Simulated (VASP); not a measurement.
# HgI$_{2}$ (space group Cmc2_1): computed properties

Calculation: PBEsol GGA, VASP's PBE PAW potentials (set 64) (plane waves; VASP).

```
Item                                                                                                        Value
---------------------------------------------  ------------------------------------------------------------------
space group                                                                                           Cmc2_1 (36)
cell                                                   a = 4.672 Å, b = 7.368 Å, c = 13.404 Å, α = β = γ = 90.00°
volume per atom                                                                                     38.45 Å³/atom
band gap (over mesh and band path)                                                                        1.72 eV
smallest direct gap (over mesh and band path)                                                             1.93 eV
band-edge character                                                                    indirect, Γ-Y at 0.43 to Y
density                                                                                                6.54 g/cm³
optical Γ-point spectrum                       7, 6, 15, 18, 26, 39, 42 (×2), 44, 48, 50, 126 (×2), 185, 188 cm⁻¹
```

HgI$_{2}$ is taken in the orthorhombic space group Cmc2₁ (No. 36), Pearson symbol oS12. Lattice parameters: a = 4.672 Å, b = 7.368 Å, c = 13.404 Å, α = β = γ = 90.00°. Hg on 4a is coordinated by 2 I at 2.668 Å and 4 I at 3.392–3.410 Å (octahedral). I1 on 4a is coordinated by 1 Hg at 2.669 Å and 2 Hg at 3.392 Å (trigonal pyramidal). I2 on 4a has 1 Hg at 2.668 Å and 2 Hg at 3.410 Å (trigonal pyramidal). (Neighbours: up to the widest gap in distance over summed covalent radii, below 1.35, at either atom; cation-cation and far metal-metal contacts left out.)
(The calculation used a cell of 6 atoms; values per cell refer to that cell.)

Without a dispersion term in the relaxation, distances and binding between the weakly bound layers, chains or molecules are unreliable, and so is what depends on them. Unless said otherwise, spin-orbit coupling is left out, though it shifts the bands of the heavy elements here.

The structure comes from a computed database's HgI2 entry (Cmc2_1); how it stands against other phases isn't given here. It was relaxed first, which changed the volume by -11 %. Symmetry was kept, so distortions that lower it aren't found.
